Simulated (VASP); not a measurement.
These are LDA (Ceperley-Alder, Perdew-Zunger), VASP's LDA PAW potentials (set 64) (plane waves; VASP) values and carry that method's errors.

VASP ran on this input.

File POSCAR:
```
ZrSiTe
1
    3.6983214183     0.0000000000     0.0000000000
    0.0000000000     3.6983214183    -0.0000000000
    0.0000000000    -0.0000000000     8.8602828055
Zr Si Te
2 2 2
Direct
  0.0000000000   0.5000000000   0.2643580153
  0.5000000000   0.0000000000   0.7356419847
  0.5000000000   0.5000000000   0.5000000000
  0.0000000000   0.0000000000   0.5000000000
  0.5000000000   0.0000000000   0.1292082795
  0.0000000000   0.5000000000   0.8707917205
```

**INCAR**
```
SYSTEM = ZrSiTe
PREC = Accurate
ENCUT = 400
EDIFF = 1E-7
NELM = 100
ALGO = Normal
LREAL = .FALSE.
LASPH = .TRUE.
ISMEAR = -5
LMAXMIX = 4
LWAVE = .FALSE.
LCHARG = .TRUE.
LORBIT = 11
NEDOS = 601
ISIF = 2
LEFG = .TRUE.
```

**KPOINTS**
```
Automatic mesh
0
Gamma
7 7 3
0 0 0
```

POTCAR, in this order: Zr_sv Si Te (LDA.64 set). Program: vasp_std.

What VASP printed:

OSZICAR:
```
       N       E                     dE             d eps       ncg     rms          rms(c)
DAV:   1     0.277146011306E+03    0.27715E+03   -0.18389E+04  1040   0.127E+03
DAV:   2    -0.212649126202E+02   -0.29841E+03   -0.29560E+03  1256   0.338E+02
DAV:   3    -0.442025564464E+02   -0.22938E+02   -0.22787E+02  1782   0.744E+01
DAV:   4    -0.455515141138E+02   -0.13490E+01   -0.13452E+01  1456   0.175E+01
DAV:   5    -0.456180333295E+02   -0.66519E-01   -0.66345E-01  1624   0.312E+00    0.220E+01
DAV:   6    -0.434932549967E+02    0.21248E+01   -0.10201E+01  1172   0.148E+01    0.932E+00
DAV:   7    -0.434653996535E+02    0.27855E-01   -0.92324E-01  1632   0.462E+00    0.347E+00
DAV:   8    -0.434453865639E+02    0.20013E-01   -0.11422E-01  1374   0.155E+00    0.116E+00
DAV:   9    -0.434428342735E+02    0.25523E-02   -0.25587E-02  1328   0.724E-01    0.507E-01
DAV:  10    -0.434425426645E+02    0.29161E-03   -0.33966E-03  1300   0.331E-01    0.101E-01
DAV:  11    -0.434425770284E+02   -0.34364E-04   -0.22228E-04  1608   0.822E-02    0.237E-02
DAV:  12    -0.434425608880E+02    0.16140E-04   -0.13114E-05  1278   0.227E-02    0.134E-02
DAV:  13    -0.434425600967E+02    0.79130E-06   -0.47602E-06  1504   0.135E-02    0.314E-03
DAV:  14    -0.434425628888E+02   -0.27920E-05   -0.96822E-07  1288   0.576E-03    0.148E-03
DAV:  15    -0.434425622828E+02    0.60590E-06   -0.49618E-08   664   0.144E-03    0.748E-04
DAV:  16    -0.434425619722E+02    0.31069E-06   -0.29550E-08   656   0.769E-04    0.271E-04
DAV:  17    -0.434425620484E+02   -0.76207E-07   -0.65965E-09   664   0.495E-04
   1 F= -.43442562E+02 E0= -.43442562E+02  d E =0.000000E+00
```

**OUTCAR**
```
------------------------ aborting loop because EDIFF is reached ----------------------------------------
  FORCE on cell =-STRESS in cart. coord.  units (eV):
  Direction    XX          YY          ZZ          XY          YZ          ZX
  --------------------------------------------------------------------------------------
  Total        0.1019269      0.1019269     -0.3087017      0.0000000      0.0000000      0.0000000
  in kB        1.3475425      1.3475425     -4.0812454      0.0000000      0.0000000      0.0000000
  external PRESSURE =      -0.4620534 kB  Pullay stress =       0.0000000 kB
  volume of cell :      121.19
      direct lattice vectors                 reciprocal lattice vectors
     3.698321418  0.000000000  0.000000000     0.270392940  0.000000000  0.000000000
     0.000000000  3.698321418  0.000000000     0.000000000  0.270392940  0.000000000
     0.000000000  0.000000000  8.860282806     0.000000000  0.000000000  0.112863215
  FREE ENERGIE OF THE ION-ELECTRON SYSTEM (eV)
  ---------------------------------------------------
  free  energy   TOTEN  =       -43.4425620484 eV

  energy  without entropy=      -43.4425620484  energy(sigma->0) =      -43.44256205

 total charge

# of ion       s       p       d       tot
------------------------------------------
    1        2.156   5.981   1.765   9.902
    2        2.156   5.981   1.765   9.902
    3        0.763   0.885   0.000   1.649
    4        0.763   0.885   0.000   1.649
    5        1.370   2.089   0.060   3.519
    6        1.370   2.089   0.060   3.519
--------------------------------------------------
tot          8.577  17.911   3.650  30.138
```
(Selected blocks of OUTCAR.)

For a metal the tetrahedron method with Blöchl corrections gives inexact stress and forces.

The structure comes from a computed database's ZrSiTe entry (P4/nmm); how it stands against other phases isn't given here. It was relaxed first, which changed the volume by -12 %.
